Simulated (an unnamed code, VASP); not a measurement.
# Ta in two plane-wave programs, part 2 of 3

Wanted: the spread between two codes on one cell, functional and k mesh. The cell is taken from a series of runs on this material, whose earlier steps may have relaxed, scaled, displaced or heated it; both programs get it as it stands.

VASP 6.6.1 and the unnamed code.

So far: Set-up; VASP: zone-centre phonons, PBE.

## 2. VASP: zone-centre phonons, PBE (continued)

Level of this step: PBE; plane waves and PAW (Ta_pv) (VASP).

OUTCAR, selected parts (step 2):

```text
ion  position               nearest neighbor table
   1  0.000  0.000  0.154-   2 2.81   2 2.81   2 3.25   2 3.25
   2  0.500  0.500  0.207-   1 2.81   1 2.81   3 2.88   3 2.88   1 3.25   1 3.25   3 3.31   3 3.31

  LATTYP: Found a base centered orthorhombic cell.
 ALAT       =     3.2844997280
 B/A-ratio  =     1.4088996727
 C/A-ratio  =    12.9296954186

 Subroutine GETGRP returns: Found  8 space group operations
 (whereof  4 operations were pure point group operations)

The static configuration has the point symmetry C_2v.
 The point group associated with its full space group is D_2h.

 Found     73 irreducible k-points:

   k-points           NKPTS =     73   k-points in BZ     NKDIM =     73   number of bands    NBANDS=     34

   dimension x,y,z NGX =    24 NGY =   24 NGZ =  320
   dimension x,y,z NGXF=    48 NGYF=   48 NGZF=  640

   ENCUT  =  500.0 eV  36.75 Ry    6.06 a.u.   5.17  5.17 77.43*2*pi/ulx,y,z

   NELECT =      55.0000    total number of electrons

 k-points in reciprocal lattice and weights: Automatic mesh
   0.00000000  0.00000000  0.00000000       0.004
   0.06250000  0.00000000  0.00000000       0.016
   0.12500000  0.00000000  0.00000000       0.016
   0.18750000  0.00000000  0.00000000       0.016
   0.25000000  0.00000000  0.00000000       0.016
   0.31250000  0.00000000  0.00000000       0.016
   0.37500000  0.00000000  0.00000000       0.016
   0.43750000  0.00000000  0.00000000       0.016
   0.50000000  0.00000000  0.00000000       0.008
[...]
-0.43750000  0.43750000  0.00000000       0.008
   0.50000000  0.50000000  0.00000000       0.004

 average (electrostatic) potential at core
       1 -44.1484       2 -43.7428       3 -43.7291       4 -43.7428       5 -44.1484

 POSITION                                       TOTAL-FORCE (eV/Angst)
 -----------------------------------------------------------------------------------
      0.00000      0.00000      6.52371         0.000000     -0.000000     -0.004458
      0.00000      2.31377      8.80046         0.000000      0.000000     -0.004799
      0.00000      0.00000     11.16691         0.000000     -0.000000      0.000000
      0.00000      2.31377     13.53335         0.000000      0.000000      0.004799
      0.00000      0.00000     15.81010         0.000000     -0.000000      0.004458
 -----------------------------------------------------------------------------------
    total drift:                               -0.000000      0.000000     -0.000099

 Eigenvectors and eigenvalues of the dynamical matrix
 ----------------------------------------------------

   1 f  =    4.423030 THz    27.790717 2PiTHz  147.536399 cm-1    18.292174 meV
             X         Y         Z           dx          dy          dz
      0.000000  0.000000  6.523709    -0.000000   -0.000000    0.204429
      0.000000  2.313765  8.800461    -0.000000   -0.000000   -0.514608
      0.000000  0.000000 11.166905     0.000000    0.000000    0.621912
      0.000000  2.313765 13.533349     0.000000   -0.000000   -0.514608
      0.000000  0.000000 15.810101    -0.000000   -0.000000    0.204429

   2 f  =    4.168157 THz    26.189304 2PiTHz  139.034760 cm-1    17.238105 meV
             X         Y         Z           dx          dy          dz
      0.000000  0.000000  6.523709     0.230838    0.000000    0.000000
      0.000000  2.313765  8.800461    -0.524135   -0.000000   -0.000000
      0.000000  0.000000 11.166905     0.586509    0.000000   -0.000000
      0.000000  2.313765 13.533349    -0.524135    0.000000    0.000000
      0.000000  0.000000 15.810101     0.230838   -0.000000   -0.000000

   3 f  =    4.100421 THz    25.763707 2PiTHz  136.775330 cm-1    16.957972 meV
             X         Y         Z           dx          dy          dz
      0.000000  0.000000  6.523709    -0.000000    0.000000    0.378664
      0.000000  2.313765  8.800461     0.000000   -0.000000   -0.597171
      0.000000  0.000000 11.166905    -0.000000    0.000000    0.000000
      0.000000  2.313765 13.533349     0.000000   -0.000000    0.597171
      0.000000  0.000000 15.810101    -0.000000   -0.000000   -0.378664

   4 f  =    3.306131 THz    20.773033 2PiTHz  110.280656 cm-1    13.673053 meV
             X         Y         Z           dx          dy          dz
      0.000000  0.000000  6.523709    -0.000000    0.000000    0.508730
      0.000000  2.313765  8.800461     0.000000   -0.000000   -0.186241
      0.000000  0.000000 11.166905    -0.000000    0.000000   -0.642664
      0.000000  2.313765 13.533349    -0.000000   -0.000000   -0.186241
      0.000000  0.000000 15.810101     0.000000    0.000000    0.508730

   5 f  =    3.298453 THz    20.724794 2PiTHz  110.024563 cm-1    13.641301 meV
             X         Y         Z           dx          dy          dz
      0.000000  0.000000  6.523709    -0.388112   -0.000000   -0.000000
      0.000000  2.313765  8.800461     0.591075    0.000000    0.000000
      0.000000  0.000000 11.166905     0.000000   -0.000000    0.000000
      0.000000  2.313765 13.533349    -0.591075    0.000000    0.000000
      0.000000  0.000000 15.810101     0.388112   -0.000000   -0.000000

   6 f  =    2.761398 THz    17.350375 2PiTHz   92.110322 cm-1    11.420219 meV
             X         Y         Z           dx          dy          dz
      0.000000  0.000000  6.523709    -0.000000    0.292769    0.000000
      0.000000  2.313765  8.800461     0.000000   -0.540178    0.000000
      0.000000  0.000000 11.166905     0.000000    0.494961    0.000000
      0.000000  2.313765 13.533349    -0.000000   -0.540178   -0.000000
      0.000000  0.000000 15.810101     0.000000    0.292769   -0.000000

   7 f  =    2.547700 THz    16.007674 2PiTHz   84.982138 cm-1    10.536437 meV
             X         Y         Z           dx          dy          dz
      0.000000  0.000000  6.523709     0.000000   -0.406597    0.000000
      0.000000  2.313765  8.800461     0.000000    0.578515    0.000000
      0.000000  0.000000 11.166905    -0.000000   -0.000000    0.000000
      0.000000  2.313765 13.533349    -0.000000   -0.578515   -0.000000
      0.000000  0.000000 15.810101     0.000000    0.406597   -0.000000

   8 f  =    2.137935 THz    13.433039 2PiTHz   71.313822 cm-1     8.841783 meV
             X         Y         Z           dx          dy          dz
      0.000000  0.000000  6.523709     0.496578    0.000000    0.000000
      0.000000  2.313765  8.800461    -0.159178   -0.000000    0.000000
      0.000000  0.000000 11.166905    -0.675385   -0.000000   -0.000000
      0.000000  2.313765 13.533349    -0.159178    0.000000   -0.000000
      0.000000  0.000000 15.810101     0.496578   -0.000000   -0.000000

   9 f  =    1.766551 THz    11.099567 2PiTHz   58.925797 cm-1     7.305864 meV
             X         Y         Z           dx          dy          dz
      0.000000  0.000000  6.523709     0.000000   -0.000000   -0.597171
      0.000000  2.313765  8.800461     0.000000    0.000000   -0.378664
      0.000000  0.000000 11.166905    -0.000000    0.000000    0.000000
      0.000000  2.313765 13.533349    -0.000000   -0.000000    0.378664
      0.000000  0.000000 15.810101    -0.000000   -0.000000    0.597171

  10 f  =    1.702642 THz    10.698014 2PiTHz   56.794019 cm-1     7.041558 meV
             X         Y         Z           dx          dy          dz
      0.000000  0.000000  6.523709     0.000000    0.462866   -0.000000
      0.000000  2.313765  8.800461     0.000000   -0.090485   -0.000000
      0.000000  0.000000 11.166905     0.000000   -0.745074    0.000000
      0.000000  2.313765 13.533349    -0.000000   -0.090485    0.000000
      0.000000  0.000000 15.810101    -0.000000    0.462866    0.000000

  11 f  =    1.020198 THz     6.410092 2PiTHz   34.030136 cm-1     4.219197 meV
             X         Y         Z           dx          dy          dz
      0.000000  0.000000  6.523709    -0.591075   -0.000000   -0.000000
      0.000000  2.313765  8.800461    -0.388112   -0.000000   -0.000000
      0.000000  0.000000 11.166905    -0.000000   -0.000000   -0.000000
      0.000000  2.313765 13.533349     0.388112    0.000000    0.000000
      0.000000  0.000000 15.810101     0.591075    0.000000    0.000000

  12 f  =    0.750223 THz     4.713789 2PiTHz   25.024741 cm-1     3.102671 meV
             X         Y         Z           dx          dy          dz
      0.000000  0.000000  6.523709     0.000000   -0.578515    0.000000
      0.000000  2.313765  8.800461     0.000000   -0.406597    0.000000
      0.000000  0.000000 11.166905     0.000000   -0.000000    0.000000
      0.000000  2.313765 13.533349    -0.000000    0.406597    0.000000
      0.000000  0.000000 15.810101    -0.000000    0.578515    0.000000

  13 f/i=    0.000297 THz     0.001864 2PiTHz    0.009894 cm-1     0.001227 meV
             X         Y         Z           dx          dy          dz
      0.000000  0.000000  6.523709    -0.000000   -0.447259   -0.000000
      0.000000  2.313765  8.800461    -0.000000   -0.447236   -0.000000
      0.000000  0.000000 11.166905    -0.000000   -0.447078   -0.000000
      0.000000  2.313765 13.533349    -0.000000   -0.447236   -0.000000
      0.000000  0.000000 15.810101    -0.000000   -0.447259   -0.000000

  14 f/i=    0.000580 THz     0.003645 2PiTHz    0.019349 cm-1     0.002399 meV
             X         Y         Z           dx          dy          dz
      0.000000  0.000000  6.523709     0.447352   -0.000000    0.000000
      0.000000  2.313765  8.800461     0.447152   -0.000000    0.000000
      0.000000  0.000000 11.166905     0.447060   -0.000000    0.000000
      0.000000  2.313765 13.533349     0.447152   -0.000000    0.000000
      0.000000  0.000000 15.810101     0.447352   -0.000000    0.000000

  15 f/i=    0.004601 THz     0.028908 2PiTHz    0.153466 cm-1     0.019027 meV
             X         Y         Z           dx          dy          dz
      0.000000  0.000000  6.523709     0.000000    0.000000   -0.446545
      0.000000  2.313765  8.800461     0.000000    0.000000   -0.447765
      0.000000  0.000000 11.166905     0.000000    0.000000   -0.447446
      0.000000  2.313765 13.533349     0.000000    0.000000   -0.447765
      0.000000  0.000000 15.810101     0.000000    0.000000   -0.446545

 ELASTIC MODULI CONTR FROM IONIC RELAXATION (kBar)
 Direction    XX          YY          ZZ          XY          YZ          ZX
 --------------------------------------------------------------------------------
 XX        -286.3983   -251.0011   -413.7830      0.0000      0.0000     -0.0000
 YY        -251.0011   -220.0296   -364.1073      0.0000      0.0000     -0.0000
 ZZ        -413.7830   -364.1073   -640.1262      0.0000      0.0000     -0.0000
 XY           0.0000      0.0000      0.0000      0.0000      0.0000      0.0000
 YZ           0.0000      0.0000      0.0000      0.0000   -269.9594      0.0000
 ZX          -0.0000     -0.0000     -0.0000      0.0000      0.0000    -84.7047
 --------------------------------------------------------------------------------
```

[end of part 2 of 3]

[Lines on the potential files, build, host, timing and source positions are cut from VASP's logs without a mark.]

[Logs are printed without paths, hosts, clocks, repeated set-up lines and the standing remarks that a program may print on its own settings, such as how far it seeks lower states.]

[Hosts, paths, dates, database ids (printed as entryN), source tags and the programs' standing remarks are cut or masked in the printed files.]

[VASP runs that did not converge can be left out without a line of their own.]
